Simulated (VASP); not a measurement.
Runs of VASP 6.6.1 on HfO2. It takes space group Fm-3m (No. 225, cubic). Conventional cell: a = 5.200 Å, b = 5.200 Å, c = 5.200 Å, α = 90.00°, β = 90.00°, γ = 90.00°. Hf (site symmetry m-3m) has 8 O at 2.25 Å as nearest neighbours. O (site symmetry -43m) is surrounded by 4 Hf at 2.25 Å. The cell was built by a generator and needn't be a form met in nature.

```csv
level,potentials or basis,grid for exact exchange (PRECFOCK),screening parameter,further INCAR settings,gap on the mesh (eV),pressure (GPa)
HSE06,"VASP PAW PBE potentials, release 64 (Hf_pv, O)",Normal,0.2 1/A,ALGO = Normal; EDIFF = 1e-06,5.13,-23.4
PBE,"VASP PAW PBE potentials, release 64 (Hf_pv, O)",-,-,ALGO = Fast; EDIFF = 1e-06,3.60,(a)
LDA,"VASP PAW LDA potentials, release 64 (Hf_pv, O)",-,-,ALGO = Fast; EDIFF = 1e-06,3.40,-28.5
PBEsol,"VASP PAW PBE potentials, release 64 (Hf_pv, O)",-,-,ALGO = Fast; EDIFF = 1e-06,(b),-23.1
```

Alike in all rows: task single point; no spin polarisation; cell as given; k mesh 6 × 6 × 6; cutoff (eV) 700; smearing gaussian 0.05 eV.

Question: Fill in the values left out.

Answer: (a) -16.3; (b) 3.48.

Caveats: spin-orbit coupling is left out, which moves the levels of the heavy elements; so large a pressure means that the cell lies far from this level's equilibrium, or that cutoff or potentials fall short (some runs); the potentials were made for another functional, which shifts forces and pressure (some runs); the pressure on the cell as given is tens of GPa (some runs).

A k mesh can miss the band edges, and the runs leave out spin-orbit coupling on Hf.

Wall-clock times with 3 atoms in the input: LDA single point, 11 s; PBEsol single point, 13 s; PBE single point, 13 s; HSE06 single point, 57 min. They ran on one MPI rank of Intel Xeon Platinum 8259CL (Skylake/Cascade Lake). Launch command: `mpirun -np 1 vasp_std > vasp.out`. The times give a sense of scale, and aren't a controlled comparison. The hosts were shared with other jobs, which can slow a run.
